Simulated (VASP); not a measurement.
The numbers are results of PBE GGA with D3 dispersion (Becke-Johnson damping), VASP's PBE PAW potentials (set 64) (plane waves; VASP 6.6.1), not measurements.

VASP ran on this input.

**KPOINTS**
```
Automatic mesh
0
Gamma
11 11 11
0 0 0
```

INCAR:
```
# general
SYSTEM  = Ge
PREC    = Accurate
ENCUT   = 520
LREAL   = .FALSE.
LASPH   = .TRUE.

# electronic loop
EDIFF   = 1E-7
NELM    = 100
ALGO    = Normal
LMAXMIX = 4

# smearing
ISMEAR  = 1
SIGMA   = 0.1

# functional
GGA     = PE
IVDW    = 12

# ions
ISIF    = 2

# output
LWAVE   = .FALSE.
LCHARG  = .FALSE.
```

File POSCAR:
```
Ge
1.0
  0.0000000000   2.8773327335   2.8773327335
  2.8773327335   0.0000000000   2.8773327335
  2.8773327335   2.8773327335   0.0000000000
Ge
2
Cartesian
  0.0000000000   0.0000000000   0.0000000000
  1.4386663667   1.4386663667   1.4386663667
```

POTCAR, in this order: Ge_d (PBE.64 set). Program: vasp_std.

The resulting files:

File OSZICAR:
```
       N       E                     dE             d eps       ncg     rms          rms(c)
DAV:   1     0.162012345731E+03    0.16201E+03   -0.15413E+04  2072   0.415E+03
DAV:   2     0.115694245680E+02   -0.15044E+03   -0.14822E+03  2024   0.535E+02
DAV:   3    -0.848392628006E+01   -0.20053E+02   -0.19929E+02  2200   0.147E+02
DAV:   4    -0.909658491249E+01   -0.61266E+00   -0.61139E+00  2296   0.297E+01
DAV:   5    -0.910731736173E+01   -0.10732E-01   -0.10731E-01  2298   0.407E+00    0.299E+00
DAV:   6    -0.906092533804E+01    0.46392E-01   -0.20714E-02  2180   0.170E+00    0.179E+00
DAV:   7    -0.903325182908E+01    0.27674E-01   -0.50717E-02  2106   0.233E+00    0.155E-01
DAV:   8    -0.903496764329E+01   -0.17158E-02   -0.68282E-03  2342   0.132E+00    0.550E-02
DAV:   9    -0.903496743644E+01    0.20685E-06   -0.27084E-04  2590   0.331E-01    0.196E-02
DAV:  10    -0.903500510622E+01   -0.37670E-04   -0.12149E-04  2174   0.162E-01    0.550E-03
DAV:  11    -0.903500654681E+01   -0.14406E-05   -0.11906E-05  2522   0.665E-02    0.216E-03
DAV:  12    -0.903500683835E+01   -0.29154E-06   -0.78955E-07  2156   0.123E-02    0.210E-04
DAV:  13    -0.903500678593E+01    0.52423E-07   -0.29394E-08  1372   0.253E-03
   1 F= -.95992877E+01 E0= -.95993258E+01  d E =0.114470E-03
```

**OUTCAR**
```
------------------------ aborting loop because EDIFF is reached ----------------------------------------
 Edisp (eV)   -0.56428
  FORCE on cell =-STRESS in cart. coord.  units (eV):
  Direction    XX          YY          ZZ          XY          YZ          ZX
  --------------------------------------------------------------------------------------
  Total      -0.51451    -0.51451    -0.51451     0.00000     0.00000    -0.00000
  in kB     -17.30236   -17.30236   -17.30236     0.00000     0.00000    -0.00000
  external pressure =      -17.30 kB  Pullay stress =        0.00 kB
  volume of cell :       47.64
      direct lattice vectors                 reciprocal lattice vectors
     0.000000000  2.877332733  2.877332733    -0.173772047  0.173772047  0.173772047
     2.877332733  0.000000000  2.877332733     0.173772047 -0.173772047  0.173772047
     2.877332733  2.877332733  0.000000000     0.173772047  0.173772047 -0.173772047
 POSITION                                       TOTAL-FORCE (eV/Angst)
 -----------------------------------------------------------------------------------
      0.00000      0.00000      0.00000        -0.000000     -0.000000      0.000000
      1.43867      1.43867      1.43867         0.000000      0.000000     -0.000000
 -----------------------------------------------------------------------------------
    total drift:                                0.000000     -0.000000      0.000000
  FREE ENERGIE OF THE ION-ELECTRON SYSTEM (eV)
  ---------------------------------------------------
  free  energy   TOTEN  =        -9.5992876619 eV

  energy  without entropy=       -9.5994021319  energy(sigma->0) =       -9.59932582
```
(Selected blocks of OUTCAR.)

### OUTCAR
```
 val. band max:        4.3277380230   @ k =   0.0909   0.0000   0.0000

 cond. band min:       4.5090344544   @ k =   0.0000   0.0000   0.0000


 Fermi energy:         4.4934325839

 k-point     1 :       0.0000    0.0000    0.0000
  band No.  band energies     occupation
      1     -20.2408      2.00000
      2     -20.2408      2.00000
      3     -20.2408      2.00000
      4     -20.2085      2.00000
      5     -20.2085      2.00000
      6     -20.0239      2.00000
      7     -20.0239      2.00000
      8     -20.0239      2.00000
      9     -20.0146      2.00000
     10     -20.0146      2.00000
     11      -7.8849      2.00000
     12       4.0865      2.00000
     13       4.5090      0.73946
     14       4.5090      0.73931
     15       4.5090      0.73930
     16       7.0400      0.00000
     17       7.0400      0.00000
     18       7.0400      0.00000

 k-point     2 :       0.0909    0.0000    0.0000
  band No.  band energies     occupation
      1     -20.2451      2.00000
      2     -20.2451      2.00000
      3     -20.2396      2.00000
      4     -20.2027      2.00000
      5     -20.2027      2.00000
      6     -20.0314      2.00000
      7     -20.0314      2.00000
      8     -20.0253      2.00000
      9     -20.0080      2.00000
     10     -20.0080      2.00000
     11      -7.7888      2.00000
     12       2.6975      2.00000
     13       4.3277      2.04091
     14       4.3277      2.04092
     15       5.2644     -0.00000
     16       7.2845      0.00000
     17       7.2845      0.00000
     18       7.4484      0.00000

 k-point     3 :       0.1818    0.0000    0.0000
  band No.  band energies     occupation
      1     -20.2523      2.00000
      2     -20.2523      2.00000
      3     -20.2364      2.00000
      4     -20.1916      2.00000
      5     -20.1916      2.00000
      6     -20.0414      2.00000
      7     -20.0414      2.00000
      8     -20.0290      2.00000
      9     -20.0001      2.00000
...
```

The compound is Ge in the diamond structure. This cell is one point of a volume scan, at 1.03 of the reference volume. The printed band edges don't enclose a gap: at Γ the single level at 4.0865 eV, which should be the conduction band's, lies below the threefold valence level at 4.5090 eV, which is left partly filled. PBE thus makes Ge a gapless metal here, while real Ge is a semiconductor.
